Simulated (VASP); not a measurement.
# LuP (P-6m2) in VASP: further runs, part 2 of 2

VASP 6.6.1.

### Step 4. Single point, PBEsol

This run uses another cell than the first one, of 20.87 Å³/atom.

The input, INCAR:

```
PREC = Accurate ; ENCUT = 520
EDIFF = 1E-6 ; ISMEAR = 0
SIGMA = 0.05 ; LREAL = False
LASPH = True ; NELM = 100
ALGO = Normal ; ISIF = 2
LWAVE = False ; LCHARG = False
GGA = PS ; NBANDS = 22
```

The input, KPOINTS:

```
regular mesh
0
Gamma
  10 10 8
```

The input, POSCAR:

```
LuP
1.0
    3.7666626651      0.0000000000      0.0000000000
   -1.8833313325      3.2620255554      0.0000000000
    0.0000000000      0.0000000000      3.3973171216
Lu P
1 1
Direct
    0.0000000000      0.0000000000      0.0000000000
    0.6666666667      0.3333333333      0.5000000000
```

Potentials or basis: VASP PAW PBE potentials, release 64 (Lu, P).

The run is started by

```
$ cat potpaw_PBE.64/Lu/POTCAR potpaw_PBE.64/P/POTCAR > POTCAR
$ mpirun -np 1 vasp_std > vasp.out
```

OUTCAR:

```text
PREC = Accurate
   ENCUT = 520
   EDIFF = 1E-6
   ISMEAR = 0
   LREAL = False
   LASPH = True
   NELM = 100
   ISIF = 2
   GGA = PS

 ion  position               nearest neighbor table
   1  0.000  0.000  0.000-   2 2.76   2 2.76   2 2.76   2 2.76   2 2.76   2 2.76
   2  0.667  0.333  0.500-   1 2.76   1 2.76   1 2.76   1 2.76   1 2.76   1 2.76

  LATTYP: Found a hexagonal cell.
 ALAT       =     3.7666626651
 C/A-ratio  =     0.9019435568

  Lattice vectors:

 A1 = (   3.7666626651,   0.0000000000,   0.0000000000)
 A2 = (  -1.8833313325,   3.2620255554,   0.0000000000)
 A3 = (   0.0000000000,   0.0000000000,   3.3973171216)

Analysis of symmetry for initial positions (statically):
=====================================================================
 Subroutine PRICEL returns:
 Original cell was already a primitive cell.

 Routine SETGRP: Setting up the symmetry group for a
 hexagonal supercell.

 Subroutine GETGRP returns: Found 12 space group operations
 (whereof 12 operations were pure point group operations)
 out of a pool of 24 trial point group operations.

The static configuration has the point symmetry D_3h.

Analysis of symmetry for dynamics (positions and initial velocities):
=====================================================================
 Subroutine PRICEL returns:
 Original cell was already a primitive cell.

 Routine SETGRP: Setting up the symmetry group for a
 hexagonal supercell.

 Subroutine GETGRP returns: Found 12 space group operations
 (whereof 12 operations were pure point group operations)
 out of a pool of 24 trial point group operations.

The dynamic configuration has the point symmetry D_3h.

 Subroutine INISYM returns: Found 12 space group operations
 (whereof 12 operations are pure point group operations),
 and found     1 'primitive' translations

----------------------------------------------------------------------------------------

                                     Primitive cell

  volume of cell :      41.7427

  direct lattice vectors                    reciprocal lattice vectors
     3.766662665  0.000000000  0.000000000     0.265487008  0.153278995  0.000000000
    -1.883331333  3.262025555  0.000000000     0.000000000  0.306557991  0.000000000
     0.000000000  0.000000000  3.397317122     0.000000000  0.000000000  0.294349913

  length of vectors
     3.766662665  3.766662665  3.397317122     0.306557991  0.306557991  0.294349913

  position of ions in fractional coordinates (direct lattice)
     0.000000000  0.000000000  0.000000000
     0.666666667  0.333333333  0.500000000

  ion indices of the primitive-cell ions
   primitive index   ion index
                 1           1
                 2           2

----------------------------------------------------------------------------------------

 KPOINTS: regular mesh

Automatic generation of k-mesh.
 Grid dimensions read from file:
 generate k-points for:   10   10    8

 Generating k-lattice:

  Cartesian coordinates                     Fractional coordinates (reciprocal lattice)
     0.026548701  0.015327900  0.000000000     0.100000000  0.000000000  0.000000000
     0.000000000  0.030655799  0.000000000     0.000000000  0.100000000  0.000000000
     0.000000000  0.000000000  0.036793739     0.000000000  0.000000000  0.125000000

  Length of vectors
     0.030655799  0.030655799  0.036793739

  Shift w.r.t. Gamma in fractional coordinates (k-lattice)
     0.000000000  0.000000000  0.000000000

 Subroutine IBZKPT returns following result:
 ===========================================

 Found     70 irreducible k-points:

 Following reciprocal coordinates:
            Coordinates               Weight
  0.000000  0.000000  0.000000      1.000000
  0.100000  0.000000  0.000000      6.000000
  0.200000  0.000000  0.000000      6.000000
  0.300000  0.000000  0.000000      6.000000
  0.400000  0.000000  0.000000      6.000000
  0.500000  0.000000  0.000000      3.000000
[... 16 lines left out ...]
  0.300000  0.100000  0.125000     24.000000
  0.400000  0.100000  0.125000     24.000000
 [... further k-points ...]
   k-points           NKPTS =     70   k-points in BZ     NKDIM =     70   number of bands    NBANDS=     22
   number of dos      NEDOS =    301   number of ions     NIONS =      2
   total plane-waves  NPLWV =  21952
   dimension x,y,z NGX =    28 NGY =   28 NGZ =   28
   dimension x,y,z NGXF=    56 NGYF=   56 NGZF=   56
   ions per type =               1   1
   NGX,Y,Z   is equivalent  to a cutoff of  12.36, 12.36, 13.70 a.u.
   NGXF,Y,Z  is equivalent  to a cutoff of  24.72, 24.72, 27.40 a.u.
 SYSTEM =  unknown system
   PREC   = accura    normal or accurate (medium, high low for compatibility)
   ISTART =      0    job   : 0-new  1-cont  2-samecut
   ICHARG =      2    charge: 1-file 2-atom 10-const
   ISPIN  =      1    spin polarized calculation?
   LNONCOLLINEAR =      F non collinear calculations
   LSORBIT =      F    spin-orbit coupling
   LASPH  =      T    aspherical Exc in radial PAW
   ENCUT  =  520.0 eV  38.22 Ry    6.18 a.u.   7.00  7.00  6.32*2*pi/ulx,y,z
   NELM   =    100;   NELMIN=  2; NELMDL= -5     # of ELM steps
   EDIFF  = 0.1E-05   stopping-criterion for ELM
   LREAL  =      F    real-space projection
   EDIFFG = 0.1E-04   stopping-criterion for IOM
   NSW    =      0    number of steps for IOM
   IBRION =     -1    ionic relax: 0-MD 1-quasi-New 2-CG
   NFREE  =      0    steps in history (QN), initial steepest desc. (CG)
   ISIF   =      2    stress and relaxation
   ISYM   =      2    0-nonsym 1-usesym 2-fastsym
   POTIM  = 0.5000    time-step for ionic-motion
   TEBEG  =    0.0;   TEEND  =   0.0 temperature during run
   PSTRESS=    0.0 pullay stress
   NELECT =      30.0000    total number of electrons
   NUPDOWN=      -1.0000    fix difference up-down
   EMIN   =  10.00;   EMAX   =-10.00  energy-range for DOS
   EFERMI =   0.00;   METHOD = LEGACY
   ISMEAR =     0;   SIGMA  =   0.05  broadening in eV -4-tet -1-fermi 0-gaus
   EFERMI_NEDOS =   21; number of points for ismear=-14 and -15
   IALGO  =     38    algorithm
   IMIX   =      4    mixing-type and parameters
     AMIX     =   0.40;   BMIX     =  1.00
     AMIX_MAG =   1.60;   BMIX_MAG =  1.00
  volume/ion in A,a.u.               =      20.87       140.85
  Fermi-wavevector in a.u.,A,eV,Ry     =   1.466409  2.771112 29.257371  2.150356
  Thomas-Fermi vector in A             =   2.582150
   LORBIT       =      0    0 simple, 1 ext, 2 COOP (PROOUT), +10 PAW based schemes
   GGA     = PS    functional components
   LHFCALC =     F    Hartree Fock is set to
   AEXX    =    0.0000 exact exchange contribution
   IVDW    =     0    specifies the selected vdW correction
   LEPSILON=     F    determine dielectric tensor
   LRPA    =     F    only Hartree local field effects (RPA)
 non-spin polarized calculation
 Gauss-broadening in eV      SIGMA  =   0.05
  energy-cutoff  :      520.00
  volume of cell :       41.74
 maximum number of plane-waves:      1136
 NGX is ok and might be reduce to    28
   NGX = 13   NGY = 13   NGZ = 13

 number of electron      29.9999999 magnetization

 Free energy of the ion-electron system (eV)
  ---------------------------------------------------
  ext. energy  EPLUGINS =         0.00000000
  ---------------------------------------------------
  free energy    TOTEN  =       -13.18222333 eV

  energy without entropy =      -13.18166627  energy(sigma->0) =      -13.18194480

 E-fermi :   4.2992     XC(G=0): -11.0829

 val. band max:        4.2485018119   @ k =   0.2000   0.1000   0.0000
 cond. band min:       4.3055526293   @ k =   0.1000   0.1000   0.0000
 fundamental gap:      0.0570508174
 Fermi energy:         4.2991702826

 k-point     1 :       0.0000    0.0000    0.0000
  band No.  band energies     occupation
      1     -51.5094      2.00000
      2     -22.1969      2.00000
      3     -22.1968      2.00000
      4     -21.9782      2.00000
      5      -7.0098      2.00000
      6      -0.3349      2.00000
[... 14 lines left out ...]
     21       9.5499      0.00000
     22      12.8710      0.00000
[... 552 lines left out ...]
  band No.  band energies     occupation
      1     -51.5011      2.00000
      2     -22.3814      2.00000
      3     -22.2480      2.00000
      4     -22.0049      2.00000
      5      -5.2893      2.00000
      6      -0.4471      2.00000
[... 14 lines left out ...]
     21      12.0291      0.00000
     22      13.3551      0.00000

 [... further k-points ...]

------------------------ aborting loop because EDIFF is reached ----------------------------------------

  FORCE on cell =-STRESS in cart. coord.  units (eV):
  Direction    XX          YY          ZZ          XY          YZ          ZX
  --------------------------------------------------------------------------------------
  -------------------------------------------------------------------------------------
  Total        0.1896997      0.1896997      0.7673728      0.0000000      0.0000000      0.0000000
  in kB        7.2811000      7.2811000     29.4534949      0.0000000      0.0000000      0.0000000
  external PRESSURE =      14.6718983 kB  Pullay stress =       0.0000000 kB

 VOLUME and BASIS-vectors are now :
 -----------------------------------------------------------------------------
  energy-cutoff  :      520.00
  volume of cell :       41.74
      direct lattice vectors                 reciprocal lattice vectors
     3.766662665  0.000000000  0.000000000     0.265487008  0.153278995  0.000000000
    -1.883331333  3.262025555  0.000000000     0.000000000  0.306557991  0.000000000
     0.000000000  0.000000000  3.397317122     0.000000000  0.000000000  0.294349913

 POSITION                                       TOTAL-FORCE (eV/Angst)
 -----------------------------------------------------------------------------------
      0.00000      0.00000      0.00000         0.000000      0.000000      0.000000
      1.88333      1.08734      1.69866        -0.000000     -0.000000      0.000000
 -----------------------------------------------------------------------------------
    total drift:                               -0.000000      0.000000      0.000000

  FREE ENERGIE OF THE ION-ELECTRON SYSTEM (eV)
  ---------------------------------------------------
  free  energy   TOTEN  =       -13.1822233297 eV

  energy  without entropy=      -13.1816662659  energy(sigma->0) =      -13.18194480
```

stdout:

```text
POSCAR found type information on POSCAR LuP
 POSCAR found :  2 types and       2 ions
 scaLAPACK will be used
 -----------------------------------------------------------------------------
|                                                                             |
|                                                                             |
|     You enforced a specific xc type in the INCAR file but a different       |
|     I HOPE YOU KNOW WHAT YOU ARE DOING!                                     |
|                                                                             |
 -----------------------------------------------------------------------------

 LDA part: xc-table for (Slater+PW92), standard interpolation
 POSCAR, INCAR and KPOINTS ok, starting setup
 FFT: planning ... GRIDC
 FFT: planning ... GRID_SOFT
 FFT: planning ... GRID
 WAVECAR not read
 entering main loop
```

Wall time 68 s (1 thread of Intel Xeon 8259CL, shared host); peak memory 0.21 GiB.

Results:

* Free energy: -13.1822 eV
* Pressure: 1.5 GPa
* Band gap on the k mesh: zero (bands 15 and 16 overlap by 0.36 eV)

Caveat: the PAW data sets were made with another functional, which shifts forces and pressure a little; spin-orbit coupling is left out, which moves the levels of the heavy elements.

### Step 5. Single point, PBEsol

This run uses another cell than the first one, of 21.08 Å³/atom.

The input, INCAR:

```
SYSTEM = LuP
  PREC = Accurate
  ENCUT = 520
  EDIFF = 1E-7
  ISMEAR = 0
  SIGMA = 0.05
  LREAL = .FALSE.
  LASPH = .TRUE.
  NELM = 100
  ALGO = Normal
  ISIF = 2
  LWAVE = .FALSE.
  LCHARG = .TRUE.
  GGA = PS
  LELF = .TRUE.
  LVHAR = .TRUE.
  NBANDS = 22
```

The input, KPOINTS:

```
regular mesh
0
G
  10 10 8
  0 0 0
```

POSCAR: that of step 4 with these lines changed.

```diff
@@ -4,3 +4,3 @@
    -1.8833313325      3.2620255554      0.0000000000
-    0.0000000000      0.0000000000      3.3973171216
+    0.0000000000      0.0000000000      3.4316334562
 Lu P
```

Potentials or basis: VASP PAW PBE potentials, release 64 (Lu, P).

The run is started by

```
$ cat potpaw_PBE.64/Lu/POTCAR potpaw_PBE.64/P/POTCAR > POTCAR
$ mpirun -np 1 vasp_std > vasp.out
```

OUTCAR:

```text
SYSTEM = LuP
   PREC = Accurate
   ENCUT = 520
   EDIFF = 1E-7
   ISMEAR = 0
   LREAL = .FALSE.
   LASPH = .TRUE.
   NELM = 100
   ISIF = 2
   GGA = PS

 ion  position               nearest neighbor table
   1  0.000  0.000  0.000-   2 2.77   2 2.77   2 2.77   2 2.77   2 2.77   2 2.77
   2  0.667  0.333  0.500-   1 2.77   1 2.77   1 2.77   1 2.77   1 2.77   1 2.77

  LATTYP: Found a hexagonal cell.
 ALAT       =     3.7666626651
 C/A-ratio  =     0.9110540978

  Lattice vectors:

[... 789 lines left out ...]

  FORCE on cell =-STRESS in cart. coord.  units (eV):
  Direction    XX          YY          ZZ          XY          YZ          ZX
  --------------------------------------------------------------------------------------
  -------------------------------------------------------------------------------------
  Total        0.0790451      0.0790451      0.0937313      0.0000000      0.0000000      0.0000000
  in kB        3.0035910      3.0035910      3.5616426      0.0000000      0.0000000      0.0000000
  external PRESSURE =       3.1896082 kB  Pullay stress =       0.0000000 kB

 VOLUME and BASIS-vectors are now :
 -----------------------------------------------------------------------------
  energy-cutoff  :      520.00
  volume of cell :       42.16
      direct lattice vectors                 reciprocal lattice vectors
     3.766662665  0.000000000  0.000000000     0.265487008  0.153278995  0.000000000
    -1.883331333  3.262025555  0.000000000     0.000000000  0.306557991  0.000000000
     0.000000000  0.000000000  3.431633456     0.000000000  0.000000000  0.291406414

 POSITION                                       TOTAL-FORCE (eV/Angst)
 -----------------------------------------------------------------------------------
      0.00000      0.00000      0.00000         0.000000     -0.000000      0.000000
      1.88333      1.08734      1.71582         0.000000      0.000000      0.000000
 -----------------------------------------------------------------------------------
    total drift:                               -0.000000      0.000000      0.000000

  FREE ENERGIE OF THE ION-ELECTRON SYSTEM (eV)
  ---------------------------------------------------
  free  energy   TOTEN  =       -13.1867338181 eV

  energy  without entropy=      -13.1864036884  energy(sigma->0) =      -13.18656875
```

stdout:

```text
POSCAR found type information on POSCAR LuP
 POSCAR found :  2 types and       2 ions
 scaLAPACK will be used
 -----------------------------------------------------------------------------
|                                                                             |
|                                                                             |
|     You enforced a specific xc type in the INCAR file but a different       |
|     I HOPE YOU KNOW WHAT YOU ARE DOING!                                     |
|                                                                             |
 -----------------------------------------------------------------------------

 LDA part: xc-table for (Slater+PW92), standard interpolation
 POSCAR, INCAR and KPOINTS ok, starting setup
 FFT: planning ... GRIDC
 FFT: planning ... GRID_SOFT
 FFT: planning ... GRID
 WAVECAR not read
 entering main loop
```

Run time: 89 s. Hardware: 1 thread of Intel Xeon 8259CL, shared host; peak memory 0.21 GiB.

Results:

* Free energy: -13.1867 eV
* Pressure: 0.3 GPa
* Band gap on the k mesh: zero (bands 15 and 16 overlap by 0.34 eV)

Levels at points of the mesh, in eV from the Fermi level:
| k point | band 13 | band 14 | band 15 | band 16 | band 17 | band 18 |
| --- | --- | --- | --- | --- | --- | --- |
| (0.00, 0.00, 0.00) | -1.27 | -1.27 | -0.34 | 0.61 | 3.20 | 4.77 |
| (0.50, 0.00, 0.00) | -4.52 | -0.62 | -0.59 | -0.29 | 4.01 | 4.91 |
| (0.00, 0.00, 0.50) | -4.54 | -0.46 | -0.46 | 1.87 | 1.87 | 3.89 |
| (0.50, 0.00, 0.50) | -3.77 | -2.89 | -1.94 | 0.64 | 4.59 | 5.14 |

Caveat: the PAW data sets were made with another functional, which shifts forces and pressure a little; spin-orbit coupling is left out, which moves the levels of the heavy elements.

### Step 6. The runs side by side

```tsv
cell	gap on the mesh (eV)	pressure (GPa)
a = 3.709, b = 3.709, c = 3.397 Å, angles 90.0, 90.0, 120.0°, 2 atoms	none	4.5
a = 3.738, b = 3.738, c = 3.414 Å, angles 90.0, 90.0, 120.0°, 2 atoms	none	2.3
a = 3.767, b = 3.767, c = 3.397 Å, angles 90.0, 90.0, 120.0°, 2 atoms	none	1.5
a = 3.767, b = 3.767, c = 3.432 Å, angles 90.0, 90.0, 120.0°, 2 atoms	none	0.3
```

Alike in all rows: task single point; level PBEsol; potentials or basis VASP PAW PBE potentials, release 64 (Lu, P); no spin polarisation; k mesh 10 × 10 × 8; cutoff (eV) 520; smearing gaussian 0.05 eV.

Caveats: the PAW data sets were made with another functional, which shifts forces and pressure a little; spin-orbit coupling is left out, which moves the levels of the heavy elements; the cell stands under pressure (at least some runs).

Absolute energies hang on the potentials; compare differences alone.
